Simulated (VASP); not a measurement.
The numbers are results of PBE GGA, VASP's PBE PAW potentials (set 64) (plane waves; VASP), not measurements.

VASP ran on this input.

**INCAR**
```
! general
SYSTEM  = Tl
PREC    = Accurate
ENCUT   = 500
LREAL   = .FALSE.
LASPH   = .TRUE.

! electronic loop
EDIFF   = 1E-6
NELM    = 100
ALGO    = Normal
LMAXMIX = 4

! smearing
ISMEAR  = 1
SIGMA   = 0.1

! functional
GGA     = PE

! ions
IBRION  = 2
NSW     = 40
ISIF    = 3
EDIFFG  = -0.02
PSTRESS = 300

! output
LWAVE   = .FALSE.
LCHARG  = .FALSE.
```

File POSCAR:
```
Tl
1
    1.6066030211    -2.7827184199     0.0000000000
    1.6066030211     2.7827184199     0.0000000000
    0.0000000000     0.0000000000     5.1052541422
Tl
2
Direct
  0.3333330000   0.6666670000   0.2500000000
  0.6666670000   0.3333330000   0.7500000000
```

**KPOINTS**
```
Automatic mesh
0
Gamma
13 13 7
0 0 0
```

POTCAR, in this order: Tl_d (PBE.64 set). Program: vasp_std.

Output

File OSZICAR:
```
...
DAV:   4    -0.169720068501E+01    0.32540E-01   -0.18058E-01  3055   0.340E+00    0.230E+00
DAV:   5    -0.169029450932E+01    0.69062E-02   -0.47414E-02  3116   0.161E+00    0.618E-01
DAV:   6    -0.169183323167E+01   -0.15387E-02   -0.46048E-03  3486   0.472E-01    0.143E-01
DAV:   7    -0.169193046985E+01   -0.97238E-04   -0.85707E-05  3156   0.110E-01    0.319E-02
DAV:   8    -0.169193421937E+01   -0.37495E-05   -0.11221E-05  3358   0.326E-02    0.850E-03
DAV:   9    -0.169193500666E+01   -0.78729E-06   -0.10526E-06  1644   0.117E-02
   2 F= 0.52192285E+01 E0= 0.52195718E+01  d E =0.355349E+00
       N       E                     dE             d eps       ncg     rms          rms(c)
DAV:   1    -0.874339994907E+01   -0.70515E+01   -0.10532E+02  2892   0.112E+02    0.131E+01
DAV:   2    -0.407196457165E+01    0.46714E+01   -0.82939E+00  2881   0.258E+01    0.603E+00
DAV:   3    -0.326533851872E+01    0.80663E+00   -0.21513E+00  2924   0.142E+01    0.502E+00
DAV:   4    -0.322351004978E+01    0.41828E-01   -0.83893E-02  3021   0.203E+00    0.997E-01
DAV:   5    -0.321559181013E+01    0.79182E-02   -0.28597E-02  3152   0.178E+00    0.122E-01
DAV:   6    -0.321557376267E+01    0.18047E-04   -0.11137E-03  2949   0.254E-01    0.740E-02
DAV:   7    -0.321558581739E+01   -0.12055E-04   -0.38542E-05  3177   0.572E-02    0.176E-02
DAV:   8    -0.321558652073E+01   -0.70334E-06   -0.10005E-05  2999   0.329E-02    0.350E-03
DAV:   9    -0.321558602356E+01    0.49717E-06   -0.46403E-07  1500   0.686E-03
   3 F= 0.47592403E+01 E0= 0.47595605E+01  d E =-.104639E+00
       N       E                     dE             d eps       ncg     rms          rms(c)
DAV:   1    -0.319810282483E+01    0.17484E-01   -0.30333E-02  2893   0.177E+00    0.220E-01
DAV:   2    -0.319662033981E+01    0.14825E-02   -0.29670E-03  2903   0.537E-01    0.872E-02
DAV:   3    -0.319640957753E+01    0.21076E-03   -0.73204E-04  2891   0.276E-01    0.641E-02
DAV:   4    -0.319641296170E+01   -0.33842E-05   -0.57296E-05  3008   0.505E-02    0.110E-02
DAV:   5    -0.319640944337E+01    0.35183E-05   -0.14295E-05  2976   0.376E-02    0.559E-03
DAV:   6    -0.319640955320E+01   -0.10983E-06   -0.40023E-07  1464   0.528E-03
   4 F= 0.47590613E+01 E0= 0.47593911E+01  d E =-.104818E+00
       N       E                     dE             d eps       ncg     rms          rms(c)
DAV:   1    -0.318545219970E+01    0.10957E-01   -0.10872E-02  2891   0.106E+00    0.132E-01
DAV:   2    -0.318492100840E+01    0.53119E-03   -0.10591E-03  2900   0.321E-01    0.523E-02
DAV:   3    -0.318484561631E+01    0.75392E-04   -0.26198E-04  2890   0.165E-01    0.384E-02
DAV:   4    -0.318484836870E+01   -0.27524E-05   -0.20380E-05  3007   0.302E-02    0.648E-03
DAV:   5    -0.318484689491E+01    0.14738E-05   -0.51208E-06  2886   0.226E-02    0.331E-03
DAV:   6    -0.318484696637E+01   -0.71459E-07   -0.14823E-07  1449   0.324E-03
   5 F= 0.47590722E+01 E0= 0.47594077E+01  d E =-.104807E+00
       N       E                     dE             d eps       ncg     rms          rms(c)
DAV:   1    -0.318760900860E+01   -0.27621E-02   -0.26204E-01  2958   0.406E+00    0.355E-01
DAV:   2    -0.318346609114E+01    0.41429E-02   -0.30181E-03  2951   0.577E-01    0.206E-01
DAV:   3    -0.318147256640E+01    0.19935E-02   -0.36658E-03  3094   0.617E-01    0.320E-02
DAV:   4    -0.318148905886E+01   -0.16492E-04   -0.21559E-04  2998   0.132E-01    0.113E-02
DAV:   5    -0.318148875754E+01    0.30133E-06   -0.39816E-06  3111   0.224E-02
   6 F= 0.47581034E+01 E0= 0.47584531E+01  d E =-.968845E-03
       N       E                     dE             d eps       ncg     rms          rms(c)
DAV:   1    -0.318082944710E+01    0.65961E-03   -0.16659E-02  2972   0.102E+00    0.887E-02
DAV:   2    -0.318056907135E+01    0.26038E-03   -0.19082E-04  2956   0.146E-01    0.518E-02
DAV:   3    -0.318044301166E+01    0.12606E-03   -0.23349E-04  3088   0.156E-01    0.819E-03
DAV:   4    -0.318044429689E+01   -0.12852E-05   -0.13952E-05  2992   0.338E-02    0.282E-03
DAV:   5    -0.318044428171E+01    0.15184E-07   -0.25634E-07  1605   0.587E-03
   7 F= 0.47580223E+01 E0= 0.47583712E+01  d E =-.104992E-02
       N       E                     dE             d eps       ncg     rms          rms(c)
DAV:   1    -0.317964582069E+01    0.79848E-03   -0.66262E-02  2984   0.204E+00    0.178E-01
DAV:   2    -0.317859699799E+01    0.10488E-02   -0.76940E-04  2947   0.292E-01    0.104E-01
DAV:   3    -0.317808828702E+01    0.50871E-03   -0.94511E-04  3067   0.313E-01    0.162E-02
DAV:   4    -0.317809279178E+01   -0.45048E-05   -0.56253E-05  3007   0.677E-02    0.561E-03
DAV:   5    -0.317809271844E+01    0.73338E-07   -0.10044E-06  2083   0.115E-02
   8 F= 0.47580775E+01 E0= 0.47584087E+01  d E =-.994706E-03
       N       E                     dE             d eps       ncg     rms          rms(c)
DAV:   1    -0.318066232723E+01   -0.25695E-02   -0.34996E-02  2985   0.149E+00    0.130E-01
DAV:   2    -0.318010764973E+01    0.55468E-03   -0.40502E-04  2948   0.212E-01    0.758E-02
DAV:   3    -0.317983765985E+01    0.26999E-03   -0.50210E-04  3071   0.229E-01    0.121E-02
DAV:   4    -0.317983914756E+01   -0.14877E-05   -0.30195E-05  3011   0.499E-02    0.408E-03
DAV:   5    -0.317983906348E+01    0.84087E-07   -0.60503E-07  1794   0.896E-03
   9 F= 0.47580083E+01 E0= 0.47583548E+01  d E =-.106395E-02
       N       E                     dE             d eps       ncg     rms          rms(c)
DAV:   1    -0.317957650412E+01    0.26264E-03   -0.10285E-03  2985   0.255E-01    0.224E-02
DAV:   2    -0.317955990561E+01    0.16599E-04   -0.12051E-05  2954   0.365E-02    0.131E-02
DAV:   3    -0.317955193177E+01    0.79738E-05   -0.14852E-05  3071   0.393E-02    0.206E-03
DAV:   4    -0.317955207365E+01   -0.14187E-06   -0.85233E-07  1606   0.852E-03
  10 F= 0.47580091E+01 E0= 0.47583538E+01  d E =-.106308E-02
       N       E                     dE             d eps       ncg     rms          rms(c)
DAV:   1    -0.317969045004E+01   -0.13852E-03   -0.22323E-04  2969   0.119E-01    0.104E-02
DAV:   2    -0.317968689665E+01    0.35534E-05   -0.25914E-06  2368   0.172E-02    0.611E-03
DAV:   3    -0.317968515009E+01    0.17466E-05   -0.33783E-06  2709   0.189E-02    0.970E-04
DAV:   4    -0.317968512497E+01    0.25123E-07   -0.21790E-07  1431   0.444E-03
  11 F= 0.47580082E+01 E0= 0.47583537E+01  d E =-.106404E-02
       N       E                     dE             d eps       ncg     rms          rms(c)
DAV:   1    -0.321169688974E+01   -0.32012E-01   -0.65806E-02  2885   0.261E+00    0.325E-01
DAV:   2    -0.320851533614E+01    0.31816E-02   -0.63516E-03  2894   0.780E-01    0.129E-01
DAV:   3    -0.320804986504E+01    0.46547E-03   -0.15770E-03  2889   0.403E-01    0.954E-02
DAV:   4    -0.320803160826E+01    0.18257E-04   -0.11732E-04  3009   0.725E-02    0.145E-02
DAV:   5    -0.320802786287E+01    0.37454E-05   -0.30717E-05  3021   0.556E-02    0.754E-03
DAV:   6    -0.320802751093E+01    0.35194E-06   -0.10121E-06  1510   0.875E-03
  12 F= 0.47580960E+01 E0= 0.47584412E+01  d E =0.878464E-04
       N       E                     dE             d eps       ncg     rms          rms(c)
DAV:   1    -0.319117532570E+01    0.16853E-01   -0.27803E-02  2884   0.170E+00    0.211E-01
DAV:   2    -0.318981444231E+01    0.13609E-02   -0.27185E-03  2893   0.514E-01    0.836E-02
DAV:   3    -0.318962022150E+01    0.19422E-03   -0.67085E-04  2887   0.264E-01    0.614E-02
DAV:   4    -0.318962331644E+01   -0.30949E-05   -0.52449E-05  2998   0.485E-02    0.105E-02
DAV:   5    -0.318962007980E+01    0.32366E-05   -0.12993E-05  3020   0.359E-02    0.529E-03
DAV:   6    -0.318962018028E+01   -0.10048E-06   -0.35882E-07  1448   0.499E-03
  13 F= 0.47579770E+01 E0= 0.47583222E+01  d E =-.312129E-04
```

OUTCAR:
```
------------------------ aborting loop because EDIFF is reached ----------------------------------------
  FORCE on cell =-STRESS in cart. coord.  units (eV):
  Direction    XX          YY          ZZ          XY          YZ          ZX
  --------------------------------------------------------------------------------------
  Total        7.9518652      7.9518690      7.9489948      0.0000000      0.0000000      0.0000000
  in kB      300.1611067    300.1612490    300.0527580      0.0000000      0.0000000      0.0000000
  external PRESSURE =       0.1250379 kB  Pullay stress =     300.0000000 kB
  volume of cell :       42.44
      direct lattice vectors                 reciprocal lattice vectors
     1.563012507 -2.707217716  0.000000000     0.319895073 -0.184691463 -0.000000000
     1.563012507  2.707217716 -0.000000000     0.319895073  0.184691463 -0.000000000
     0.000000000 -0.000000000  5.015445791    -0.000000000  0.000000000  0.199384071
 POSITION                                       TOTAL-FORCE (eV/Angst)
 -----------------------------------------------------------------------------------
      1.56301      0.90241      1.25386         0.000000      0.000000     -0.000000
      1.56301     -0.90241      3.76158        -0.000000     -0.000000      0.000000
 -----------------------------------------------------------------------------------
    total drift:                                0.000004      0.000372      0.000009
  FREE ENERGIE OF THE ION-ELECTRON SYSTEM (eV)
  ---------------------------------------------------
  free  energy   TOTEN  =        -3.1896201803 eV

  energy  without entropy=       -3.1885843516  energy(sigma->0) =       -3.18927490
  enthalpy is  TOTEN    =         4.7579769701 eV   P V=        7.9475971504

 reached required accuracy - stopping structural energy minimisation
```
(Selected blocks of OUTCAR.)

CONTCAR:
```
Tl
   1.00000000000000
     1.5630125068488814   -2.7072177164517437    0.0000000000000000
     1.5630125068488814    2.7072177164517437   -0.0000000000000000
     0.0000000000000000   -0.0000000000000000    5.0154457914543906
  Tl
     2
Direct
     0.3333330000000032    0.6666669999999968    0.2500000000000000
     0.6666669999999968    0.3333330000000032    0.7500000000000000
```

Energy and stress use the plane-wave basis of the starting cell.

The compound is Tl in the hcp structure. This run relaxes it under an external pressure of 30 GPa. Symmetry was kept, so distortions that lower it aren't found.
